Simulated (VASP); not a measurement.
# BaHg (Fm-3m) in VASP: notebook

BaHg is run at these levels: r2SCAN; tasks: relaxation of cell and atoms, single point.

Program: VASP 6.6.1. These are calculated values, not measurements. Logs are shortened: lines on timing, memory, paths and dates and some standing lists are left out, and cuts for length are marked.

## (1) The cell of the first run

Symmetry: Fm-3m, No. 225, cubic system. The conventional cell has a = 6.800 Å, b = 6.800 Å, c = 6.800 Å, α = 90.00°, β = 90.00°, γ = 90.00°. Ba (site symmetry m-3m) has 6 Hg at 3.40 Å within 4.5 Å. Hg (site symmetry m-3m) has 6 Ba at 3.40 Å within 4.5 Å.

## (2) Relaxation of cell and atoms, r2SCAN

Input file POSCAR:

```
BaHg
1.0
    0.0000000000      3.4000000000      3.4000000000
    3.4000000000      0.0000000000      3.4000000000
    3.4000000000      3.4000000000      0.0000000000
Ba Hg
1 1
Direct
    0.0000000000      0.0000000000      0.0000000000
    0.5000000000      0.5000000000      0.5000000000
```

Input file INCAR.step1:

```
SYSTEM = BaHg
PREC = Accurate
ENCUT = 550
ISMEAR = -1
SIGMA = 0.05
LREAL = .False.
LASPH = .True.
NELM = 120
GGA = PE
ALGO = Normal
EDIFF = 1E-5
LWAVE = .True.
LCHARG = .False.
GGA_COMPAT = .False.
IBRION = 2
ISIF = 3
EDIFFG = -0.005
NELMIN = 4
NSW = 100
```

Input file INCAR.step2:

```
SYSTEM = BaHg
PREC = Accurate
ENCUT = 550
EDIFF = 1E-7
ISMEAR = -1
SIGMA = 0.05
LREAL = .False.
LASPH = .True.
NELM = 120
ALGO = Normal
ISIF = 3
LWAVE = .False.
LCHARG = .False.
METAGGA = R2SCAN
LMIXTAU = .True.
IBRION = 2
NSW = 80
EDIFFG = -0.03
ISTART = 1
GGA_COMPAT = .False.
NELMIN = 4
```

Input file KPOINTS:

```
Automatic mesh
0
Gamma
  5 5 5
  0 0 0
```

Potentials or basis: VASP PAW PBE potentials, release 64 (Ba_sv, Hg_sv_GW).

The run is started by

```sh
cat potpaw_PBE.64/Ba_sv/POTCAR potpaw_PBE.64/Hg_sv_GW/POTCAR > POTCAR
cp INCAR.step1 INCAR
mpirun -np 1 vasp_std > vasp.out
cp INCAR.step2 INCAR
mpirun -np 1 vasp_std > vasp.out
```

OUTCAR:

```text
SYSTEM = BaHg
   PREC = Accurate
   ENCUT = 550
   EDIFF = 1E-7
   ISMEAR = -1
   LREAL = .False.
   LASPH = .True.
   NELM = 120
   ISIF = 3
   METAGGA = R2SCAN
   IBRION = 2
   NSW = 80
   EDIFFG = -0.03
   ISTART = 1
   NELMIN = 4

 ion  position               nearest neighbor table
   1  0.000  0.000  0.000-   2 3.40   2 3.40   2 3.40   2 3.40   2 3.40   2 3.40
   2  0.500  0.500  0.500-   1 3.40   1 3.40   1 3.40   1 3.40   1 3.40   1 3.40

  LATTYP: Found a face centered cubic cell.
 ALAT       =     6.8000000000

  Lattice vectors:

 A1 = (   0.0000000000,   3.4000000000,   3.4000000000)
 A2 = (   3.4000000000,   0.0000000000,   3.4000000000)
 A3 = (   3.4000000000,   3.4000000000,   0.0000000000)

Analysis of symmetry for initial positions (statically):
=====================================================================
 Subroutine PRICEL returns:
 Original cell was already a primitive cell.

 Routine SETGRP: Setting up the symmetry group for a
 face centered cubic supercell.

 Subroutine GETGRP returns: Found 48 space group operations
 (whereof 48 operations were pure point group operations)
 out of a pool of 48 trial point group operations.

The static configuration has the point symmetry O_h .

Analysis of symmetry for dynamics (positions and initial velocities):
=====================================================================
 Subroutine PRICEL returns:
 Original cell was already a primitive cell.

 Routine SETGRP: Setting up the symmetry group for a
 face centered cubic supercell.

 Subroutine GETGRP returns: Found 48 space group operations
 (whereof 48 operations were pure point group operations)
 out of a pool of 48 trial point group operations.

The dynamic configuration has the point symmetry O_h .

 Subroutine INISYM returns: Found 48 space group operations
 (whereof 48 operations are pure point group operations),
 and found     1 'primitive' translations

----------------------------------------------------------------------------------------

                                     Primitive cell

  volume of cell :      78.6080

  direct lattice vectors                    reciprocal lattice vectors
     0.000000000  3.400000000  3.400000000    -0.147058824  0.147058824  0.147058824
     3.400000000  0.000000000  3.400000000     0.147058824 -0.147058824  0.147058824
     3.400000000  3.400000000  0.000000000     0.147058824  0.147058824 -0.147058824

  length of vectors
     4.808326112  4.808326112  4.808326112     0.254713354  0.254713354  0.254713354

  position of ions in fractional coordinates (direct lattice)
     0.000000000  0.000000000  0.000000000
     0.500000000  0.500000000  0.500000000

  ion indices of the primitive-cell ions
   primitive index   ion index
                 1           1
                 2           2

----------------------------------------------------------------------------------------

 KPOINTS: Automatic mesh

Automatic generation of k-mesh.
 Grid dimensions read from file:
 generate k-points for:    5    5    5

 Generating k-lattice:

  Cartesian coordinates                     Fractional coordinates (reciprocal lattice)
    -0.029411765  0.029411765  0.029411765     0.200000000  0.000000000  0.000000000
     0.029411765 -0.029411765  0.029411765     0.000000000  0.200000000  0.000000000
     0.029411765  0.029411765 -0.029411765     0.000000000  0.000000000  0.200000000

  Length of vectors
     0.050942671  0.050942671  0.050942671

[... 34 lines left out ...]
   LSORBIT =      F    spin-orbit coupling
   LASPH  =      T    aspherical Exc in radial PAW
   ENCUT  =  550.0 eV  40.42 Ry    6.36 a.u.   9.19  9.19  9.19*2*pi/ulx,y,z
   NELM   =    120;   NELMIN=  4; NELMDL=  0     # of ELM steps
   EDIFF  = 0.1E-06   stopping-criterion for ELM
   LREAL  =      F    real-space projection
   EDIFFG = -.3E-01   stopping-criterion for IOM
   NSW    =     80    number of steps for IOM
   IBRION =      2    ionic relax: 0-MD 1-quasi-New 2-CG
   NFREE  =      1    steps in history (QN), initial steepest desc. (CG)
   ISIF   =      3    stress and relaxation
   ISYM   =      2    0-nonsym 1-usesym 2-fastsym
   POTIM  = 0.5000    time-step for ionic-motion
   TEBEG  =    0.0;   TEEND  =   0.0 temperature during run
   PSTRESS=    0.0 pullay stress
   NELECT =      30.0000    total number of electrons
   NUPDOWN=      -1.0000    fix difference up-down
   EMIN   =  10.00;   EMAX   =-10.00  energy-range for DOS
   EFERMI =   0.00;   METHOD = LEGACY
   ISMEAR =    -1;   SIGMA  =   0.05  broadening in eV -4-tet -1-fermi 0-gaus
   EFERMI_NEDOS =   21; number of points for ismear=-14 and -15
   IALGO  =     38    algorithm
   IMIX   =      4    mixing-type and parameters
     AMIX     =   0.40;   BMIX     =  1.00
     AMIX_MAG =   1.60;   BMIX_MAG =  1.00
  volume/ion in A,a.u.               =      39.30       265.24
  Fermi-wavevector in a.u.,A,eV,Ry     =   1.187480  2.244012 19.185697  1.410109
  Thomas-Fermi vector in A             =   2.323630
   LORBIT       =      0    0 simple, 1 ext, 2 COOP (PROOUT), +10 PAW based schemes
   METAGGA = R2SCAN    functional components
   LHFCALC =     F    Hartree Fock is set to
   AEXX    =    0.0000 exact exchange contribution
   IVDW    =     0    specifies the selected vdW correction
   LEPSILON=     F    determine dielectric tensor
   LRPA    =     F    only Hartree local field effects (RPA)
 conjugate gradient relaxation of ions
 non-spin polarized calculation
  energy-cutoff  :      550.00
  volume of cell :       78.61
 maximum number of plane-waves:      2316
 NGX is ok and might be reduce to    40
   NGX = 19   NGY = 19   NGZ = 19

--------------------------------------- Ionic step        1  -------------------------------------------

 number of electron      30.0000001 magnetization

 Free energy of the ion-electron system (eV)
  ---------------------------------------------------
  ext. energy  EPLUGINS =         0.00000000
  ---------------------------------------------------
  free energy    TOTEN  =       -76.48849660 eV

  energy without entropy =      -76.46306623  energy(sigma->0) =      -76.47578142

------------------------ aborting loop because EDIFF is reached ----------------------------------------

  FORCE on cell =-STRESS in cart. coord.  units (eV):
  Direction    XX          YY          ZZ          XY          YZ          ZX
  --------------------------------------------------------------------------------------
  -------------------------------------------------------------------------------------
  Total        1.4110176      1.4110176      1.4110176     -0.0000000     -0.0000000      0.0000000
  in kB       28.7591647     28.7591647     28.7591647     -0.0000000     -0.0000000      0.0000000
  external PRESSURE =      28.7591647 kB  Pullay stress =       0.0000000 kB

 VOLUME and BASIS-vectors are now :
 -----------------------------------------------------------------------------
  energy-cutoff  :      550.00
  volume of cell :       78.61
      direct lattice vectors                 reciprocal lattice vectors
     0.000000000  3.400000000  3.400000000    -0.147058824  0.147058824  0.147058824
     3.400000000  0.000000000  3.400000000     0.147058824 -0.147058824  0.147058824
     3.400000000  3.400000000  0.000000000     0.147058824  0.147058824 -0.147058824

 POSITION                                       TOTAL-FORCE (eV/Angst)
 -----------------------------------------------------------------------------------
      0.00000      0.00000      0.00000        -0.000000     -0.000000     -0.000000
      3.40000      3.40000      3.40000         0.000000      0.000000      0.000000
 -----------------------------------------------------------------------------------
    total drift:                                0.000000     -0.000000      0.000000

  FREE ENERGIE OF THE ION-ELECTRON SYSTEM (eV)
  ---------------------------------------------------
  free  energy   TOTEN  =       -76.4884966011 eV

  energy  without entropy=      -76.4630662314  energy(sigma->0) =      -76.47578142

--------------------------------------- Ionic step        2  -------------------------------------------

 number of electron      29.9999993 magnetization

 Free energy of the ion-electron system (eV)
  ---------------------------------------------------
  ext. energy  EPLUGINS =         0.00000000
  ---------------------------------------------------
  free energy    TOTEN  =       -76.55472940 eV

  energy without entropy =      -76.53116485  energy(sigma->0) =      -76.54294712

 E-fermi :   2.9486     XC(G=0):  -8.9186

 val. band max:        2.9142239897   @ k =  -0.4000   0.4000   0.0000
 cond. band min:       3.0276688221   @ k =  -0.4000   0.4000   0.2000
 fundamental gap:      0.1134448324
 Fermi energy:         2.9485692273

 k-point     1 :       0.0000    0.0000    0.0000
  band No.  band energies     occupation
      1    -115.3318      2.00000
      2     -63.0434      2.00000
      3     -63.0434      2.00000
      4     -63.0434      2.00000
      5     -26.9080      2.00000
      6     -11.6136      2.00000
[... 197 lines left out ...]
      6     -11.7725      2.00000
[... 11 lines left out ...]
     18       6.0222      0.00000
     19       6.6798      0.00000

------------------------ aborting loop because EDIFF is reached ----------------------------------------

  FORCE on cell =-STRESS in cart. coord.  units (eV):
  Direction    XX          YY          ZZ          XY          YZ          ZX
  --------------------------------------------------------------------------------------
  -------------------------------------------------------------------------------------
  Total       -0.0478423     -0.0478423     -0.0478423     -0.0000000      0.0000000      0.0000000
  in kB       -0.8819604     -0.8819604     -0.8819604     -0.0000000      0.0000000      0.0000000
  external PRESSURE =      -0.8819604 kB  Pullay stress =       0.0000000 kB

 VOLUME and BASIS-vectors are now :
 -----------------------------------------------------------------------------
  energy-cutoff  :      550.00
  volume of cell :       86.91
      direct lattice vectors                 reciprocal lattice vectors
     0.000000000  3.515721098  3.515721098    -0.142218335  0.142218335  0.142218335
     3.515721098 -0.000000000  3.515721098     0.142218335 -0.142218335  0.142218335
     3.515721098  3.515721098 -0.000000000     0.142218335  0.142218335 -0.142218335

 POSITION                                       TOTAL-FORCE (eV/Angst)
 -----------------------------------------------------------------------------------
      7.03144      3.51572      3.51572         0.000000     -0.000000     -0.000000
      3.51572      3.51572      3.51572        -0.000000      0.000000      0.000000
 -----------------------------------------------------------------------------------
    total drift:                                0.000000     -0.000000      0.000000

  FREE ENERGIE OF THE ION-ELECTRON SYSTEM (eV)
  ---------------------------------------------------
  free  energy   TOTEN  =       -76.5547293970 eV

  energy  without entropy=      -76.5311648524  energy(sigma->0) =      -76.54294712

 reached required accuracy - stopping structural energy minimisation
```

Run time: 3.3 min. Hardware: 1 thread of Intel Xeon 6975P-C (Granite Rapids), shared host; peak memory 0.28 GiB.

Results:

```
Free energy                           : -76.5547 eV
Relaxed volume                        : 43.46 Å³/atom
Relaxed cell                          : a = 4.972 Å, b = 4.972 Å, c = 4.972 Å, α = 60.00°, β = 60.00°, γ = 60.00°
Space group after relaxing (to 0.1 Å) : Fm-3m (No. 225)
Energy gained by relaxing             : 33.1 meV/atom
Ionic steps                           : 2
Pressure after relaxing               : -0.1 GPa
Band gap on the k mesh                : zero (bands 15 and 16 overlap by 2.22 eV)
```

The path:
```tsv
step	energy change (eV)	largest force (eV/Å)	pressure (GPa)	volume (Å³)
1	0.0000	0.0000	2.88	78.61
2	-0.0662	0.0000	-0.09	86.91
```

Final structure:
```yaml
crystal:
  lattice:
    - [0.00000, 3.51572, 3.51572]
    - [3.51572, 0.00000, 3.51572]
    - [3.51572, 3.51572, 0.00000]
  atoms:
    - { symbol: Ba, position: [0.00000, 0.00000, 0.00000] }
    - { symbol: Hg, position: [0.50000, 0.50000, 0.50000] }
```

Levels at points of the mesh, in eV from the Fermi level:
```tsv
k point	band 13	band 14	band 15	band 16	band 17	band 18
(0.00, 0.00, 0.00)	-7.94	-6.29	2.18	2.18	2.18	3.37
```

Caveat: the PAW data sets were made with another functional, which shifts forces and pressure a little; spin-orbit coupling is left out, which moves the levels of the heavy elements.

## (3) Single point, r2SCAN

This run uses another cell than the first one, of 28.48 Å³/atom.

Input file POSCAR:

```
BaHg
1.0
    0.0000000000      3.0536964477      3.0536964477
    3.0536964477      0.0000000000      3.0536964477
    3.0536964477      3.0536964477      0.0000000000
Ba Hg
1 1
Direct
    0.0000000000      0.0000000000      0.0000000000
    0.5000000000      0.5000000000      0.5000000000
```

Input file INCAR.step1:

```
PREC = Accurate
ENCUT = 550
ISMEAR = -1
SIGMA = 0.05
LREAL = False
LASPH = True
NELM = 120
NBANDS = 22
GGA = PE
ALGO = Normal
EDIFF = 1E-5
LWAVE = True
LCHARG = False
GGA_COMPAT = False
```

Input file INCAR.step2:

```
PREC = Accurate
ENCUT = 550
EDIFF = 1E-6
ISMEAR = -1
SIGMA = 0.05
LREAL = False
LASPH = True
NELM = 120
ALGO = Normal
ISIF = 2
LWAVE = False
LCHARG = False
METAGGA = R2SCAN
LMIXTAU = True
NBANDS = 22
ISTART = 1
GGA_COMPAT = False
```

Input file KPOINTS:

```
Automatic mesh
0
Gamma
  5 5 5
```

Potentials or basis: VASP PAW PBE potentials, release 64 (Ba_sv, Hg_sv_GW).

The run is started by

```sh
cat potpaw_PBE.64/Ba_sv/POTCAR potpaw_PBE.64/Hg_sv_GW/POTCAR > POTCAR
cp INCAR.step1 INCAR
mpirun -np 1 vasp_std > vasp.out
cp INCAR.step2 INCAR
mpirun -np 1 vasp_std > vasp.out
```

Run time: 85 s. Hardware: 1 thread of Intel Xeon Platinum 8488C (Sapphire Rapids), shared host; peak memory 0.23 GiB.

Results (log left out):

```
Free energy            : -75.0972 eV
Pressure               : 21.1 GPa
Band gap on the k mesh : zero (bands 15 and 16 overlap by 2.67 eV)
```

Levels at points of the mesh, in eV from the Fermi level:
| k point | band 11 | band 12 | band 13 | band 14 | band 15 | band 16 | band 17 | band 18 | band 19 | band 20 |
| --- | --- | --- | --- | --- | --- | --- | --- | --- | --- | --- |
| (0.00, 0.00, 0.00) | -9.12 | -9.12 | -9.12 | -7.41 | 2.55 | 2.55 | 2.55 | 4.61 | 4.61 | 4.61 |

Caveat: the cell stands under pressure; the PAW data sets were made with another functional, which shifts forces and pressure a little; spin-orbit coupling is left out, which moves the levels of the heavy elements.

[end of part 1 of 2]
